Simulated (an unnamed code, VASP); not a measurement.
# C ((14,0) graphene nanotube bundle) in two plane-wave programs

Wanted: the spread between two codes on one cell, functional and k mesh. Of the first pair: The structure shown is the start of the unnamed-code relaxation below; VASP solves that cell, so the two are compared at the walk's first step.

Program: the unnamed code. Level of theory: plane waves, with VASP 6.6.1 beside it; PBE with D4. Results are calculated unless marked as measured.

### Step 1. Set-up

The cell holds 112 atoms: 112 C. Cell: a = 14.263 Å, b = 14.263 Å, c = 8.371 Å, α = 90.0°, β = 90.0°, γ = 120.0°. It derives from C (graphene). As first built, before any earlier steps moved the atoms or strained the cell (in the runner's words): graphene sheet (a = 2.46 A) rolled into an (14,0) tube of diameter 10.96 A, 2 periods, hexagonal bundle with 3.3 A between walls; minimised with a classical potential (cell length normal to the plane free). The structure's axis is c.

### Step 2. The unnamed code: relaxation, PBE with D4

The unnamed code runs on its default PAW (the set named soft_2) files.

The two programs are compared at the cell with which this relaxation starts, whose forces are those of its first step.

Contents of input.yaml:

```yaml
crystal:
  lattice:
    - [14.26259, 0.0, 0.0]
    - [-7.1313, 12.35177, 0.0]
    - [0.0, 0.0, 8.37084]
  atoms:
    - { symbol: C, position: [0.38032, 0.0, 0.17549] }
    - { symbol: C, position: [0.42017, 0.09803, 0.09254] }
    - { symbol: C, position: [0.43906, 0.19131, 0.17547] }
    - { symbol: C, position: [0.43559, 0.27496, 0.09255] }
    - { symbol: C, position: [0.42017, 0.09803, 0.42548] }
    - { symbol: C, position: [0.43906, 0.19131, 0.34255] }
    - { symbol: C, position: [0.40992, 0.3446, 0.17548] }
    - { symbol: C, position: [0.36387, 0.39709, 0.09253] }
    - { symbol: C, position: [0.43559, 0.27496, 0.42547] }
    - { symbol: C, position: [0.40992, 0.3446, 0.34254] }
    - { symbol: C, position: [0.29994, 0.43015, 0.17547] }
    - { symbol: C, position: [0.22072, 0.44143, 0.09255] }
    - { symbol: C, position: [0.36387, 0.39709, 0.42549] }
    - { symbol: C, position: [0.29994, 0.43015, 0.34255] }
    - { symbol: C, position: [0.1302, 0.43015, 0.17547] }
    - { symbol: C, position: [0.03321, 0.39709, 0.09253] }
    - { symbol: C, position: [0.22072, 0.44143, 0.42547] }
    - { symbol: C, position: [0.1302, 0.43015, 0.34255] }
    - { symbol: C, position: [0.93468, 0.3446, 0.17548] }
    - { symbol: C, position: [0.83937, 0.27496, 0.09255] }
    - { symbol: C, position: [0.03321, 0.39709, 0.42549] }
    - { symbol: C, position: [0.93468, 0.3446, 0.34254] }
    - { symbol: C, position: [0.75225, 0.19131, 0.17547] }
    - { symbol: C, position: [0.67786, 0.09803, 0.09254] }
    - { symbol: C, position: [0.83937, 0.27496, 0.42547] }
    - { symbol: C, position: [0.75225, 0.19131, 0.34255] }
    - { symbol: C, position: [0.61968, 0.0, 0.17549] }
    - { symbol: C, position: [0.57983, 0.90197, 0.09254] }
    - { symbol: C, position: [0.67786, 0.09803, 0.42548] }
    - { symbol: C, position: [0.61968, 0.0, 0.34253] }
[... 76 atom lines left out ...]
    - { symbol: C, position: [0.24775, 0.80869, 0.67547] }
    - { symbol: C, position: [0.32214, 0.90197, 0.59254] }
    - { symbol: C, position: [0.16063, 0.72504, 0.92547] }
    - { symbol: C, position: [0.24775, 0.80869, 0.84255] }
    - { symbol: C, position: [0.32214, 0.90197, 0.92548] }
    - { symbol: C, position: [0.38032, 0.0, 0.84253] }
kpoints:
  mp_grid: { grid: [1, 1, 2] }
hamiltonian:
  xc: pbe
  dispersion: d4
scf:
  occupations: { method: gaussian, width: 0.025 }
output:
  forces: true
relax:
  f_tol: 0.05
  max_steps: 150
  cell: {}
```

Started as:

```console
$ dft run input.yaml --threads 8 --pin off --max-ram 15872MiB --backend cpu --events-out ev --progress --plain --runs-dir out
```

Numbers of over 12 decimals in the logs are rounded to 6 here.

The program printed:

```text
Warning: the atoms were moved onto the symmetric positions of the space group found under crystal.symmetry.tolerance 1.0e-5 (fractional; no operation is sought that the atoms, as they stand in a round, miss by more than twice it, and no atom is moved by as much as it), and the run uses the moved positions. Before a round's move an operation carried an atom to 1.43e-4 Å from where it should land, the largest such dist [...]
[...]
- { symbol: C, position: [0.447562, 0.199087, 0.342314] }
    - { symbol: C, position: [0.415661, 0.354735, 0.175644] }
    - { symbol: C, position: [0.368722, 0.407219, 0.092298] }
    - { symbol: C, position: [0.443180, 0.284789, 0.425818] }
    - { symbol: C, position: [0.415661, 0.354735, 0.342376] }
    - { symbol: C, position: [0.304889, 0.440691, 0.175779] }
    - { symbol: C, position: [0.226099, 0.452198, 0.092441] }
    - { symbol: C, position: [0.368722, 0.407219, 0.425722] }
    - { symbol: C, position: [0.304889, 0.440691, 0.342241] }
    - { symbol: C, position: [0.135802, 0.440691, 0.175779] }
    - { symbol: C, position: [0.038497, 0.407219, 0.092298] }
    - { symbol: C, position: [0.226099, 0.452198, 0.425579] }
    - { symbol: C, position: [0.135802, 0.440691, 0.342241] }
    - { symbol: C, position: [0.939075, 0.354735, 0.175644] }
    - { symbol: C, position: [0.841609, 0.284789, 0.092202] }
    - { symbol: C, position: [0.038497, 0.407219, 0.425722] }
    - { symbol: C, position: [0.939075, 0.354735, 0.342376] }
    - { symbol: C, position: [0.751525, 0.199087, 0.175706] }
    - { symbol: C, position: [0.674385, 0.102261, 0.092352] }
    - { symbol: C, position: [0.841609, 0.284789, 0.425818] }
    - { symbol: C, position: [0.751525, 0.199087, 0.342314] }
    - { symbol: C, position: [0.613790, -7.718058336262778e-19, 0.175755] }
    - { symbol: C, position: [0.572124, 0.897739, 0.092352] }
    - { symbol: C, position: [0.674385, 0.102261, 0.425668] }
[...]
- { symbol: C, position: [0.961503, 0.592781, 0.925722] }
    - { symbol: C, position: [0.060925, 0.645265, 0.842376] }
    - { symbol: C, position: [0.248475, 0.800913, 0.675706] }
    - { symbol: C, position: [0.325615, 0.897739, 0.592352] }
    - { symbol: C, position: [0.158391, 0.715211, 0.925818] }
    - { symbol: C, position: [0.248475, 0.800913, 0.842314] }
    - { symbol: C, position: [0.325615, 0.897739, 0.925668] }
    - { symbol: C, position: [0.386210, -3.164157748917443e-18, 0.842265] }
```

It took 2.2 min on 8 threads of Arm Neoverse V2, shared host; peak memory 4.9 GiB.

### Step 3. VASP: single point, PBE with D4, start cell, pair 1

The same cell, functional, mesh and smearing now go to VASP, with its own data sets.

Lines of VASP's logs that name or quote its potential files are left out.

Contents of INCAR:

```
SYSTEM = C
PREC = Accurate
ENCUT = 520
EDIFF = 1E-06
NELM = 120
ISMEAR = 0
SIGMA = 0.025
LREAL = Auto
ALGO = Normal
GGA = PE
IVDW = 13
NBANDS = 304
LORBIT = 11
LWAVE = .FALSE.
LCHARG = .FALSE.
ISIF = 2
LASPH = .TRUE.
GGA_COMPAT = .FALSE.
EFERMI = MIDGAP
KPAR = 2
NCORE = 2
```

Contents of POSCAR:

```
C
1.0
   14.2625900000      0.0000030000      0.0000000000
   -7.1312970000     12.3517690000      0.0000000000
    0.0000000000      0.0000000000      8.3708400000
C
112
Direct
    0.3803165723      0.9999999076      0.1754901539
    0.4201659701      0.0980263426      0.0925355161
    0.4390561529      0.1913085229      0.1754662615
    0.4355868174      0.2749564612      0.0925474624
    0.4201659701      0.0980263426      0.4254770131
    0.4390561529      0.1913085229      0.3425462678
    0.4099208434      0.3445983138      0.1754782077
    0.3638740865      0.3970928301      0.0925355161
    0.4355868174      0.2749564612      0.4254650668
    0.4099208434      0.3445983138      0.3425343215
    0.2999468630      0.4301488394      0.1754662615
    0.2207133596      0.4414265955      0.0925474624
    0.3638740865      0.3970928301      0.4254889593
    0.2999468630      0.4301488394      0.3425462678
    0.1302021177      0.4301488806      0.1754662615
    0.0332188951      0.3970929104      0.0925355161
    0.2207133596      0.4414265955      0.4254650668
    0.1302021177      0.4301488806      0.3425462678
    0.9346782045      0.3445981864      0.1754782077
    0.8393703729      0.2749563631      0.0925474624
    0.0332188951      0.3970929104      0.4254889593
    0.9346782045      0.3445981864      0.3425343215
    0.7522460754      0.1913084469      0.1754662615
    0.6778610699      0.0980262800      0.0925355161
    0.8393703729      0.2749563631      0.4254650668
    0.7522460754      0.1913084469      0.3425462678
    0.6196769960      0.9999998495      0.1754901539
    0.5798316062      0.9019678283      0.0925355161
    0.6778610699      0.0980262800      0.4254770131
    0.6196769960      0.9999998495      0.3425343215
[... 76 atom lines left out ...]
    0.2477485374      0.8086938200      0.6754758184
    0.3221365064      0.9019678909      0.5925450731
    0.1606272033      0.7250378078      0.9254746238
    0.2477485374      0.8086938200      0.8425558247
    0.3221365064      0.9019678909      0.9254746238
    0.3803165723      0.9999999076      0.8425319323
```

Contents of KPOINTS:

```
Automatic mesh
0
Gamma
1 1 2
0 0 0
```

The projector-augmented-wave data sets are C (PBE family, release 64).

Started as:

```console
$ mpirun -np 16 vasp_std
```

The program printed:

```text
[banner, memory and clock lines left out]
running   16 mpi-ranks, on    1 nodes
[...]
LDA part: xc-table for (Slater+PW92), standard interpolation
 POSCAR, INCAR and KPOINTS ok, starting setup
[...]
entering main loop
       N       E                     dE             d eps       ncg     rms          rms(c)
DAV:   1     0.272849936790E+04    0.27285E+04   -0.21599E+05  1216   0.132E+03
DAV:   2    -0.779441922318E+03   -0.35079E+04   -0.33452E+04  1608   0.311E+02
DAV:   3    -0.109477673800E+04   -0.31533E+03   -0.31158E+03  1440   0.925E+01
DAV:   4    -0.110338636367E+04   -0.86096E+01   -0.85754E+01  1568   0.170E+01
[...]
DAV:  17    -0.102258094240E+04   -0.38944E-04   -0.22863E-06  1072   0.257E-03    0.176E-03
DAV:  18    -0.102258094906E+04   -0.66628E-05   -0.41176E-07   888   0.118E-03    0.958E-04
DAV:  19    -0.102258094903E+04    0.27081E-07   -0.89503E-08   888   0.555E-04
   1 F= -.10378271E+04 E0= -.10378271E+04  d E =-.864499E-54
```

OUTCAR, selected parts (step 3):

```text
  FREE ENERGIE OF THE ION-ELECTRON SYSTEM (eV)
  ---------------------------------------------------
  free  energy   TOTEN  =     -1037.8271431005 eV

  energy  without entropy=    -1037.8271431005  energy(sigma->0) =    -1037.82714310
```

The run ends at a pressure of 9.02 GPa, with forces up to 0.29 eV/Å.

### Step 4. Side by side

Known differences besides the potentials themselves: the unnamed code takes its cutoff from its data sets, VASP runs at 520 eV. Total energies have different zeros and are not compared.

Forces on 10 of the 112 atoms, those with the largest forces and the largest differences (eV/Å; atoms numbered as in POSCAR):

```csv
atom,"unnamed code x, y, z","VASP x, y, z"
C4,"0.163, 0.135, -0.176","0.169, 0.140, -0.181"
C32,"-0.163, -0.135, -0.176","-0.169, -0.140, -0.181"
C48,"0.163, -0.135, -0.176","0.169, -0.140, -0.181"
C60,"0.163, 0.135, -0.176","0.170, 0.139, -0.182"
C61,"0.174, 0.058, 0.087","0.186, 0.056, 0.101"
C76,"-0.163, 0.135, -0.176","-0.170, 0.139, -0.182"
C85,"-0.174, 0.058, 0.087","-0.186, 0.056, 0.101"
C88,"-0.163, -0.135, -0.176","-0.170, -0.139, -0.182"
C104,"0.163, -0.135, -0.176","0.170, -0.139, -0.182"
C111,"0.174, -0.058, 0.087","0.186, -0.056, 0.101"
```

The forces differ by 6.7 meV/Å r.m.s., which is 4.8 % of the r.m.s. force of 0.141 eV/Å (both taken over all components). Where the cell holds vacuum, a pressure given here is an average over it and none of the material.

### Step 5. The unnamed code: relaxation, PBE with D4

This run makes the geometry at which the two programs are then compared.

The structure compared here is the end of the unnamed-code relaxation.

This is the run of step 2 again, met here at its other cell.

### Step 6. VASP: single point, PBE with D4, relaxed cell, pair 2

The same cell, functional, mesh and smearing now go to VASP, with its own data sets.

Changes to INCAR since step 3:

```diff
@@ -2,3 +2,3 @@
 PREC = Accurate
-ENCUT = 520
+ENCUT = 600
 EDIFF = 1E-06
```

Contents of POSCAR:

```
C
1.0
   14.4817940000      0.0000030000      0.0000000000
   -7.2408990000     11.9880010000      0.0000000000
    0.0000000000      0.0000000000      8.5260690000
C
112
Direct
    0.3862100000      0.0000000000      0.1757500000
    0.4278800000      0.1022600000      0.0923500000
    0.4475600000      0.1990900000      0.1757100000
    0.4431800000      0.2847900000      0.0922000000
    0.4278800000      0.1022600000      0.4256700000
    0.4475600000      0.1990900000      0.3423100000
    0.4156600000      0.3547400000      0.1756400000
    0.3687200000      0.4072200000      0.0923000000
    0.4431800000      0.2847900000      0.4258200000
    0.4156600000      0.3547400000      0.3423800000
    0.3048900000      0.4406900000      0.1757800000
    0.2261000000      0.4522000000      0.0924400000
    0.3687200000      0.4072200000      0.4257200000
    0.3048900000      0.4406900000      0.3422400000
    0.1358000000      0.4406900000      0.1757800000
    0.0385000000      0.4072200000      0.0923000000
    0.2261000000      0.4522000000      0.4255800000
    0.1358000000      0.4406900000      0.3422400000
    0.9390700000      0.3547400000      0.1756400000
    0.8416100000      0.2847900000      0.0922000000
    0.0385000000      0.4072200000      0.4257200000
    0.9390700000      0.3547400000      0.3423800000
    0.7515300000      0.1990900000      0.1757100000
    0.6743900000      0.1022600000      0.0923500000
    0.8416100000      0.2847900000      0.4258200000
    0.7515300000      0.1990900000      0.3423100000
    0.6137900000      0.0000000000      0.1757500000
    0.5721200000      0.8977400000      0.0923500000
    0.6743900000      0.1022600000      0.4256700000
    0.6137900000      0.0000000000      0.3422700000
[... 76 atom lines left out ...]
    0.2484700000      0.8009100000      0.6757100000
    0.3256100000      0.8977400000      0.5923500000
    0.1583900000      0.7152100000      0.9258200000
    0.2484700000      0.8009100000      0.8423100000
    0.3256100000      0.8977400000      0.9256700000
    0.3862100000      0.0000000000      0.8422700000
```

KPOINTS is that of step 3.

Started as:

```console
$ mpirun -np 16 vasp_std
```

The program printed:

```text
[... set-up lines as in an earlier step ...]
 entering main loop
       N       E                     dE             d eps       ncg     rms          rms(c)
DAV:   1     0.283822358328E+04    0.28382E+04   -0.23114E+05  1216   0.147E+03
DAV:   2    -0.754561413744E+03   -0.35928E+04   -0.34234E+04  1584   0.319E+02
DAV:   3    -0.108508326540E+04   -0.33052E+03   -0.32642E+03  1440   0.953E+01
DAV:   4    -0.109454362864E+04   -0.94604E+01   -0.94221E+01  1568   0.177E+01
[...]
DAV:  19    -0.102492960020E+04   -0.21849E-05   -0.84974E-08   888   0.511E-04    0.206E-04
DAV:  20    -0.102492960141E+04   -0.12129E-05   -0.48623E-08   824   0.338E-04    0.105E-04
DAV:  21    -0.102492960144E+04   -0.23389E-07   -0.10935E-08   880   0.174E-04
   1 F= -.10403451E+04 E0= -.10403451E+04  d E =-.211844E-29
```

Parts of OUTCAR (step 6):

```text
  FREE ENERGIE OF THE ION-ELECTRON SYSTEM (eV)
  ---------------------------------------------------
  free  energy   TOTEN  =     -1040.3451348335 eV

  energy  without entropy=    -1040.3451348335  energy(sigma->0) =    -1040.34513483
```

The run ends at a pressure of 0.00 GPa, with forces up to 0.014 eV/Å.

### Step 7. Side by side

What differs besides the data sets and the points named for the pairs above, as far as they apply: the unnamed code takes its cutoff from its data sets, VASP runs at 600 eV. Total energies have different zeros and are not compared.

Both answers:

```csv
quantity,unnamed code,VASP,difference
pressure (GPa),-0.01,0.00,-0.01
gap on the k mesh (eV),0.401,0.400,+0.001
```

The largest component of a force difference here is 9 meV/Å. A gap on the mesh is an upper bound, since the band edges may lie between its points. Where the cell holds vacuum, a pressure given here is an average over it and none of the material.

### Step 8. Results

| Property | Result |
| --- | --- |
| r.m.s. force difference (single point, PBE with D4, start cell, pair 1) | 6.7 meV/Å |
| difference in gap on the k mesh (single point, PBE with D4, relaxed cell, pair 2) | 6.0e-4 eV |

**Reading.** The r.m.s. force difference is 6.7 meV/Å (single point, PBE with D4, start cell, pair 1), within the 12 meV/Å picked in this series as the mark of a large difference. How closely two codes agree says nothing of how well the functional describes the real material.

[Lines on the potential files, build, host, timing and source positions are cut from VASP's logs without a mark.]

[Logs are printed without paths, hosts, clocks, repeated set-up lines and the standing remarks that a program may print on its own settings, such as how far it seeks lower states.]

[Hosts, paths, dates, database ids (printed as entryN), source tags and the programs' standing remarks are cut or masked in the printed files.]

[VASP runs that did not converge can be left out without a line of their own.]
